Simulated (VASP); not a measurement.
These are PBEsol GGA, VASP's PBE PAW potentials (set 64) (plane waves; VASP) values and carry that method's errors.

VASP ran on this input.

File POSCAR:
```
Cr
1.0
  2.8079405708   0.0000000000   0.0000000000
  0.0000000000   2.8079405708   0.0000000000
  0.0000000000   0.0000000000   2.8079405708
Cr
2
Cartesian
  2.8079405708   2.8079405708   2.8079405708
  1.4039702854   1.4039702854   1.4039702854
```

**KPOINTS**
```
Automatic mesh
0
Gamma
12 12 12
0 0 0
```

INCAR:
```
! general
SYSTEM =Cr
PREC   =Accurate
ENCUT  =400
LREAL  =.FALSE.
LASPH  =.TRUE.   ! aspherical one-centre terms

! electronic loop
EDIFF  =1E-6   ! SCF stop (eV)
NELM   =100   ! most electronic steps
ALGO   =Normal   ! blocked Davidson
LMAXMIX=4   ! l cut-off of mixed one-centre charges

! smearing
ISMEAR =1
SIGMA  =0.1   ! width (eV)

! functional
GGA    =PS

! ions
IBRION =2   ! conjugate gradients
NSW    =60   ! most ionic steps
ISIF   =3   ! ions, shape and volume
EDIFFG =-0.01   ! ionic stop

! output
LWAVE  =.FALSE.
LCHARG =.FALSE.
```

POTCAR, in this order: Cr_pv (PBE.64 set). Program: vasp_std.

What VASP printed:

OUTCAR:
```
 ion  position               nearest neighbor table
   1  0.000  0.000  0.000-   2 2.43   2 2.43   2 2.43   2 2.43   2 2.43   2 2.43   2 2.43   2 2.43
  LATTYP: Found a simple cubic cell.
 ALAT       =     2.8079405708
 Subroutine PRICEL returns following result:
  LATTYP: Found a body centered cubic cell.
 ALAT       =     2.8079405708
 Subroutine GETGRP returns: Found 48 space group operations
The static configuration has the point symmetry O_h .
The dynamic configuration has the point symmetry O_h .
 Subroutine INISYM returns: Found 48 space group operations
 Subroutine IBZKPT returns following result:
 Found     84 irreducible k-points:

 Following reciprocal coordinates:
            Coordinates               Weight
  0.000000  0.000000  0.000000      1.000000
  0.083333  0.000000  0.000000      6.000000
  0.166667  0.000000  0.000000      6.000000
  0.250000  0.000000  0.000000      6.000000
  0.333333  0.000000  0.000000      6.000000
  0.416667  0.000000  0.000000      6.000000
  0.500000  0.000000  0.000000      3.000000
  0.083333  0.083333  0.000000     12.000000
  0.166667  0.083333  0.000000     24.000000
  0.250000  0.083333  0.000000     24.000000
  0.333333  0.083333  0.000000     24.000000
  0.416667  0.083333  0.000000     24.000000
  0.500000  0.083333  0.000000     12.000000
  0.166667  0.166667  0.000000     12.000000
  0.250000  0.166667  0.000000     24.000000
  0.333333  0.166667  0.000000     24.000000
  0.416667  0.166667  0.000000     24.000000
  0.500000  0.166667  0.000000     12.000000
  0.250000  0.250000  0.000000     12.000000
  0.333333  0.250000  0.000000     24.000000
  0.416667  0.250000  0.000000     24.000000
  0.500000  0.250000  0.000000     12.000000
  0.333333  0.333333  0.000000     12.000000
  0.416667  0.333333  0.000000     24.000000
...
```

**OSZICAR**
```
       N       E                     dE             d eps       ncg     rms          rms(c)
DAV:   1     0.198531830978E+03    0.19853E+03   -0.12403E+04  2704   0.156E+03
DAV:   2    -0.170794835485E+02   -0.21561E+03   -0.21394E+03  2872   0.459E+02
DAV:   3    -0.240479646804E+02   -0.69685E+01   -0.68975E+01  3496   0.939E+01
DAV:   4    -0.241352990353E+02   -0.87334E-01   -0.87327E-01  3208   0.106E+01
DAV:   5    -0.241371125377E+02   -0.18135E-02   -0.18135E-02  3552   0.123E+00    0.206E+01
DAV:   6    -0.205509457046E+02    0.35862E+01   -0.19780E+01  2808   0.541E+01    0.263E+00
DAV:   7    -0.205129150573E+02    0.38031E-01   -0.18177E-01  2912   0.462E+00    0.159E+00
DAV:   8    -0.204889365650E+02    0.23978E-01   -0.22561E-02  3440   0.217E+00    0.173E-01
DAV:   9    -0.204887944278E+02    0.14214E-03   -0.22162E-03  3128   0.486E-01    0.916E-02
DAV:  10    -0.204888014073E+02   -0.69795E-05   -0.11199E-04  3552   0.116E-01    0.430E-02
DAV:  11    -0.204887844358E+02    0.16971E-04   -0.12358E-04  2864   0.135E-01    0.389E-03
DAV:  12    -0.204887844754E+02   -0.39535E-07   -0.89853E-07  1640   0.106E-02
   1 F= -.20488784E+02 E0= -.20488842E+02  d E =-.204888E+02
       N       E                     dE             d eps       ncg     rms          rms(c)
DAV:   1    -0.204896825753E+02   -0.89814E-03   -0.19383E-02  2792   0.209E+00    0.262E-01
DAV:   2    -0.204888177757E+02    0.86480E-03   -0.58886E-03  2840   0.865E-01    0.472E-02
DAV:   3    -0.204887981795E+02    0.19596E-04   -0.73196E-05  2760   0.113E-01    0.251E-02
DAV:   4    -0.204887907303E+02    0.74492E-05   -0.15295E-05  2816   0.480E-02    0.476E-03
DAV:   5    -0.204887901804E+02    0.54994E-06   -0.32557E-06  2752   0.218E-02
   2 F= -.20488790E+02 E0= -.20488852E+02  d E =-.570503E-05
       N       E                     dE             d eps       ncg     rms          rms(c)
DAV:   1    -0.204892123551E+02   -0.42162E-03   -0.88730E-03  2792   0.142E+00    0.178E-01
DAV:   2    -0.204888084013E+02    0.40395E-03   -0.27527E-03  2840   0.591E-01    0.318E-02
DAV:   3    -0.204887994827E+02    0.89187E-05   -0.35087E-05  2744   0.775E-02    0.168E-02
DAV:   4    -0.204887967312E+02    0.27515E-05   -0.70121E-06  2800   0.326E-02    0.321E-03
DAV:   5    -0.204887968679E+02   -0.13668E-06   -0.12424E-06  1344   0.141E-02
   3 F= -.20488797E+02 E0= -.20488855E+02  d E =-.123925E-04
       N       E                     dE             d eps       ncg     rms          rms(c)
DAV:   1    -0.204888438374E+02   -0.47106E-04   -0.94280E-04  2792   0.461E-01    0.584E-02
DAV:   2    -0.204888009936E+02    0.42844E-04   -0.29537E-04  2840   0.194E-01    0.107E-02
DAV:   3    -0.204888000033E+02    0.99028E-06   -0.37287E-06  2640   0.253E-02
   4 F= -.20488800E+02 E0= -.20488859E+02  d E =-.155279E-04
```

### OUTCAR
```
------------------------ aborting loop because EDIFF is reached ----------------------------------------
  FORCE on cell =-STRESS in cart. coord.  units (eV):
  Direction    XX          YY          ZZ          XY          YZ          ZX
  --------------------------------------------------------------------------------------
  Total        0.0154111      0.0154111      0.0154111     -0.0000000      0.0000000     -0.0000000
  in kB        1.1161927      1.1161927      1.1161927     -0.0000000      0.0000000     -0.0000000
  external PRESSURE =       1.1161927 kB  Pullay stress =       0.0000000 kB
  volume of cell :       22.12
      direct lattice vectors                 reciprocal lattice vectors
     2.807165978 -0.000000000 -0.000000000     0.356231163  0.000000000  0.000000000
     0.000000000  2.807165978  0.000000000     0.000000000  0.356231163 -0.000000000
    -0.000000000  0.000000000  2.807165978     0.000000000  0.000000000  0.356231163
 POSITION                                       TOTAL-FORCE (eV/Angst)
 -----------------------------------------------------------------------------------
      0.00000      0.00000      0.00000         0.000000      0.000000     -0.000000
      1.40358      1.40358      1.40358        -0.000000     -0.000000      0.000000
 -----------------------------------------------------------------------------------
    total drift:                                0.000000     -0.000000     -0.000000
  FREE ENERGIE OF THE ION-ELECTRON SYSTEM (eV)
  ---------------------------------------------------
  free  energy   TOTEN  =       -20.4888000033 eV

  energy  without entropy=      -20.4889783840  energy(sigma->0) =      -20.48885946

 reached required accuracy - stopping structural energy minimisation
```
(Selected blocks of OUTCAR.)

**CONTCAR**
```
Cr
   1.00000000000000
     2.8071659776145701   -0.0000000000000000   -0.0000000000000000
     0.0000000000000000    2.8071659776145701    0.0000000000000000
    -0.0000000000000000    0.0000000000000000    2.8071659776145701
  Cr
     2
Direct
     0.0000000000000000    0.0000000000000000    0.0000000000000000
     0.5000000000000000    0.5000000000000000    0.5000000000000000
```

OUTCAR:
```
 val. band max:       11.5241173921   @ k =   0.2500   0.0833   0.0833

 cond. band min:      11.5574391626   @ k =   0.1667   0.1667   0.0833


 Fermi energy:        11.5323117829

 k-point     1 :       0.0000    0.0000    0.0000
  band No.  band energies     occupation
      1     -31.7849      2.00000
      2     -31.7849      2.00000
      3     -31.7849      2.00000
      4     -31.0612      2.00000
      5     -31.0612      2.00000
      6     -31.0612      2.00000
      7       3.4126      2.00000
      8       6.8340      2.00000
      9       6.8340      2.00000
     10      10.4900      2.00000
     11      10.4900      2.00000
     12      10.4900      2.00000
     13      12.6344     -0.00000
     14      12.6344     -0.00000
     15      14.0808      0.00000
     16      14.0808      0.00000

 k-point     2 :       0.0833    0.0000    0.0000
  band No.  band energies     occupation
      1     -31.7875      2.00000
      2     -31.7733      2.00000
      3     -31.7733      2.00000
      4     -31.0879      2.00000
      5     -31.0728      2.00000
      6     -31.0728      2.00000
      7       3.5720      2.00000
      8       6.9162      2.00000
      9       6.9293      2.00000
     10      10.4823      2.00000
     11      10.4823      2.00000
     12      10.5448      2.00000
     13      12.5178     -0.00000
     14      12.6786     -0.00000
     15      13.8663      0.00000
     16      13.8663      0.00000

 k-point     3 :       0.1667    0.0000    0.0000
  band No.  band energies     occupation
      1     -31.7883      2.00000
      2     -31.7352      2.00000
      3     -31.7352      2.00000
      4     -31.1622      2.00000
      5     -31.1067      2.00000
      6     -31.1067      2.00000
      7       4.0359      2.00000
      8       7.1619      2.00000
      9       7.1896      2.00000
     10      10.4706      2.00000
     11      10.4706      2.00000
     12      10.7064      2.00000
     13      12.1793     -0.00000
...
```

The crystal is bcc Cr in a two-atom cubic cell, run without magnetism, though real chromium orders antiferromagnetically at low temperature. This run relaxes it. Symmetry was kept, so distortions that lower it aren't found. The start is the result of an earlier pass. The run is not spin-polarised, so no magnetic state was tried.
